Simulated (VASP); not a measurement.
Level of theory: LDA (Ceperley-Alder, Perdew-Zunger), VASP's LDA PAW potentials (set 64) (plane waves; VASP).

Input for VASP

POSCAR:
```
Si2N2O
1
    4.4358540639    -2.7439031108     0.0000000000
    4.4358540639     2.7439031108     0.0000000000
    0.0000000000     0.0000000000     4.8390861009
Si N O
4 4 2
Direct
  0.3276224570   0.0265935263   0.7292501911
  0.6723775430   0.9734064737   0.2292501911
  0.9734064737   0.6723775430   0.7292501911
  0.0265935263   0.3276224570   0.2292501911
  0.3428711010   0.0958464116   0.3847419972
  0.6571288990   0.9041535884   0.8847419972
  0.9041535884   0.6571288990   0.3847419972
  0.0958464116   0.3428711010   0.8847419972
  0.2085581978   0.7914418022   0.7792856233
  0.7914418022   0.2085581978   0.2792856233
```

**INCAR**
```
SYSTEM = Si2N2O
PREC = Accurate; ENCUT = 520; LREAL = F
LASPH = T; NBANDS = 90
EDIFF = 1E-7; NELM = 100; ALGO = Normal
ISMEAR = 0; SIGMA = 0.01
LWAVE = F; LCHARG = F; NEDOS = 1001
LOPTICS = T; CSHIFT = 0.1
```

**KPOINTS**
```
Regular mesh
0
gamma
6 6 6
```

POTCAR, in this order: Si N O (LDA.64 set). Program: vasp_std.

The run wrote:

OSZICAR:
```
       N       E                     dE             d eps       ncg     rms          rms(c)
DAV:   1     0.164440216107E+03    0.16444E+03   -0.19718E+04  9360   0.489E+02
DAV:   2    -0.930265616139E+02   -0.25747E+03   -0.24526E+03 11334   0.151E+02
DAV:   3    -0.102180439838E+03   -0.91539E+01   -0.90389E+01 11320   0.239E+01
DAV:   4    -0.102240467621E+03   -0.60028E-01   -0.60017E-01 11176   0.205E+00
DAV:   5    -0.102240960362E+03   -0.49274E-03   -0.49273E-03 11136   0.175E-01    0.263E+01
DAV:   6    -0.897989681562E+02    0.12442E+02   -0.88178E+00 10342   0.120E+01    0.126E+01
DAV:   7    -0.895863457564E+02    0.21262E+00   -0.13966E+00 11328   0.302E+00    0.524E+00
DAV:   8    -0.894594523237E+02    0.12689E+00   -0.55940E-02 10984   0.749E-01    0.196E+00
DAV:   9    -0.894351255329E+02    0.24327E-01   -0.13987E-02 11376   0.381E-01    0.240E-01
DAV:  10    -0.894356026466E+02   -0.47711E-03   -0.70493E-04 10750   0.894E-02    0.849E-02
DAV:  11    -0.894356417741E+02   -0.39128E-04   -0.47440E-05 11224   0.284E-02    0.192E-02
DAV:  12    -0.894356503255E+02   -0.85514E-05   -0.12773E-05 10876   0.906E-03    0.803E-03
DAV:  13    -0.894356515009E+02   -0.11754E-05   -0.12242E-06 11200   0.370E-03    0.389E-03
DAV:  14    -0.894356515545E+02   -0.53591E-07   -0.18053E-07 11464   0.121E-03
   1 F= -.89435652E+02 E0= -.89435652E+02  d E =-.315177E-24
 imaginary and real dielectric function
```

**OUTCAR**
```
------------------------ aborting loop because EDIFF is reached ----------------------------------------
  FORCE on cell =-STRESS in cart. coord.  units (eV):
  Direction    XX          YY          ZZ          XY          YZ          ZX
  --------------------------------------------------------------------------------------
  Total       -0.0020868      0.0587095      0.0190363      0.0000000      0.0000000      0.0000000
  in kB       -0.0283826      0.7985086      0.2589131      0.0000000      0.0000000      0.0000000
  external PRESSURE =       0.3430130 kB  Pullay stress =       0.0000000 kB
  volume of cell :      117.80
      direct lattice vectors                 reciprocal lattice vectors
     4.435854064 -2.743903111  0.000000000     0.112717865 -0.182222178  0.000000000
     4.435854064  2.743903111  0.000000000     0.112717865  0.182222178  0.000000000
     0.000000000  0.000000000  4.839086101     0.000000000  0.000000000  0.206650590
  FREE ENERGIE OF THE ION-ELECTRON SYSTEM (eV)
  ---------------------------------------------------
  free  energy   TOTEN  =       -89.4356515545 eV

  energy  without entropy=      -89.4356515545  energy(sigma->0) =      -89.43565155

 plasma frequency squared (from intraband transitions) (eV^2)
  --------------------------------------------------------------------------------------
       0.000       0.000       0.000
       0.000       0.000       0.000
       0.000       0.000       0.000

 plasma frequency squared (from interband transitions, int dw w eps(2)(w)) (eV^2)
  --------------------------------------------------------------------------------------
     412.030       0.000       0.000       0.000       0.000       0.000
       0.000       0.000     405.942       0.000       0.000       0.000
       0.000       0.000       0.000       0.000     406.844       0.000
```
(Selected blocks of OUTCAR.)

The structure comes from a computed database's Si2N2O entry (Cmc2_1), a phase known from measurement. It was relaxed first.
